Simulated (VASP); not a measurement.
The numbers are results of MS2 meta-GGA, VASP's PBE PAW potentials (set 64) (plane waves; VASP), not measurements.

A VASP calculation is set up with these files.

File KPOINTS:
```
Automatic mesh
0
G
 9 9 9
0 0 0
```

**INCAR**
```
! general
SYSTEM =YN
PREC   =Accurate
ENCUT  =520   ! plane-wave cut-off (eV)
LREAL  =.FALSE.   ! projection in real space or not
LASPH  =.TRUE.   ! aspherical one-centre terms

! electronic loop
EDIFF  =1E-7   ! SCF stop (eV)
NELM   =100
ALGO   =Normal
LMAXMIX=4   ! l cut-off of mixed one-centre charges
LMIXTAU=.TRUE.

! smearing
ISMEAR =0
SIGMA  =0.05   ! width (eV)

! functional
METAGGA=MS2

! ions
ISIF   =2

! output
LWAVE  =.FALSE.
LCHARG =.FALSE.
```

### POSCAR
```
YN
3.3823090
  0.0000000000   0.7071067303   0.7071067303
  0.7071067303   0.0000000000   0.7071067303
  0.7071067303   0.7071067303   0.0000000000
Y N
1 1
Cartesian
  0.0000000000   0.0000000000   0.0000000000
  0.7071067303   0.7071067303   0.7071067303
```

POTCAR, in this order: Y_sv N (PBE.64 set). Program: vasp_std.

The run wrote:

### OSZICAR
```
       N       E                     dE             d eps       ncg     rms          rms(c)
DAV:   1     0.318988190910E+02    0.31899E+02   -0.83874E+03   840   0.128E+03
DAV:   2    -0.411058163702E+02   -0.73005E+02   -0.67050E+02  1092   0.244E+02
DAV:   3    -0.449769999536E+02   -0.38712E+01   -0.36741E+01  1144   0.464E+01
DAV:   4    -0.450852655773E+02   -0.10827E+00   -0.10812E+00  1004   0.648E+00
DAV:   5    -0.450874161648E+02   -0.21506E-02   -0.21499E-02  1136   0.771E-01    0.452E+01
DAV:   6    -0.156953058807E+02    0.29392E+02   -0.58340E+01   996   0.442E+01    0.290E+01
DAV:   7    -0.232953146990E+02   -0.76000E+01   -0.13349E+01  1056   0.240E+01    0.226E+01
DAV:   8    -0.165427123808E+02    0.67526E+01   -0.17783E+01  1460   0.269E+01    0.164E+01
DAV:   9    -0.165733729507E+02   -0.30661E-01   -0.53731E-01   932   0.529E+00    0.167E+01
DAV:  10    -0.163459454627E+02    0.22743E+00   -0.25808E-01  1048   0.738E+00    0.215E+01
DAV:  11    -0.226651400344E+02   -0.63192E+01   -0.11137E+01  1060   0.259E+01    0.174E+01
DAV:  12    -0.209055049141E+02    0.17596E+01   -0.10608E+01  1080   0.176E+01    0.129E+01
DAV:  13    -0.207223184541E+02    0.18319E+00   -0.84323E-01   984   0.784E+00    0.773E+00
DAV:  14    -0.206117559017E+02    0.11056E+00   -0.40246E-01  1304   0.373E+00    0.691E+00
DAV:  15    -0.206382224538E+02   -0.26467E-01   -0.19180E-01   980   0.383E+00    0.366E+00
DAV:  16    -0.206504615069E+02   -0.12239E-01   -0.77899E-02  1132   0.304E+00    0.169E+00
DAV:  17    -0.206949391946E+02   -0.44478E-01   -0.27670E-02   952   0.195E+00    0.104E+00
DAV:  18    -0.206306663571E+02    0.64273E-01   -0.26923E-01  1028   0.264E+00    0.657E-01
DAV:  19    -0.206294328432E+02    0.12335E-02   -0.91540E-03  1016   0.931E-01    0.718E-01
DAV:  20    -0.206308703111E+02   -0.14375E-02   -0.16908E-03  1020   0.462E-01    0.710E-01
DAV:  21    -0.206314808541E+02   -0.61054E-03   -0.28387E-04  1020   0.215E-01    0.358E-01
DAV:  22    -0.206314204657E+02    0.60388E-04   -0.23674E-04   868   0.245E-01    0.677E-02
DAV:  23    -0.206315045537E+02   -0.84088E-04   -0.87774E-05  1204   0.985E-02    0.124E-01
DAV:  24    -0.206314743278E+02    0.30226E-04   -0.18202E-04  1068   0.901E-02    0.290E-02
DAV:  25    -0.206314878273E+02   -0.13500E-04   -0.14029E-05  1136   0.395E-02    0.238E-02
DAV:  26    -0.206314905288E+02   -0.27015E-05   -0.41913E-06  1188   0.160E-02    0.711E-03
DAV:  27    -0.206314914813E+02   -0.95249E-06   -0.77942E-07  1260   0.935E-03    0.332E-03
DAV:  28    -0.206314944445E+02   -0.29632E-05   -0.27438E-07   956   0.528E-03    0.257E-03
DAV:  29    -0.206314947722E+02   -0.32773E-06   -0.21732E-07  1004   0.443E-03    0.797E-04
DAV:  30    -0.206314948162E+02   -0.43998E-07   -0.40819E-08   480   0.194E-03
   1 F= -.20631495E+02 E0= -.20631495E+02  d E =-.421009E-08
```

**OUTCAR**
```
------------------------ aborting loop because EDIFF is reached ----------------------------------------
  FORCE on cell =-STRESS in cart. coord.  units (eV):
  Direction    XX          YY          ZZ          XY          YZ          ZX
  --------------------------------------------------------------------------------------
  Total        2.0461225      2.0461225      2.0461225      0.0000000      0.0000000      0.0000000
  in kB      119.8167291    119.8167291    119.8167291      0.0000000      0.0000000      0.0000000
  external PRESSURE =     119.8167291 kB  Pullay stress =       0.0000000 kB
  volume of cell :       27.36
      direct lattice vectors                 reciprocal lattice vectors
     0.000000000  2.391653458  2.391653458    -0.209060388  0.209060388  0.209060388
     2.391653458  0.000000000  2.391653458     0.209060388 -0.209060388  0.209060388
     2.391653458  2.391653458  0.000000000     0.209060388  0.209060388 -0.209060388
 POSITION                                       TOTAL-FORCE (eV/Angst)
 -----------------------------------------------------------------------------------
      0.00000      0.00000      0.00000        -0.000000     -0.000000     -0.000000
      2.39165      2.39165      2.39165         0.000000      0.000000      0.000000
 -----------------------------------------------------------------------------------
    total drift:                                0.000000      0.000000      0.000000
  FREE ENERGIE OF THE ION-ELECTRON SYSTEM (eV)
  ---------------------------------------------------
  free  energy   TOTEN  =       -20.6314948162 eV

  energy  without entropy=      -20.6314948120  energy(sigma->0) =      -20.63149481
```
(Selected blocks of OUTCAR.)

The compound is YN in the rock salt structure. This cell is one point of a volume scan, at 0.94 of the reference volume.
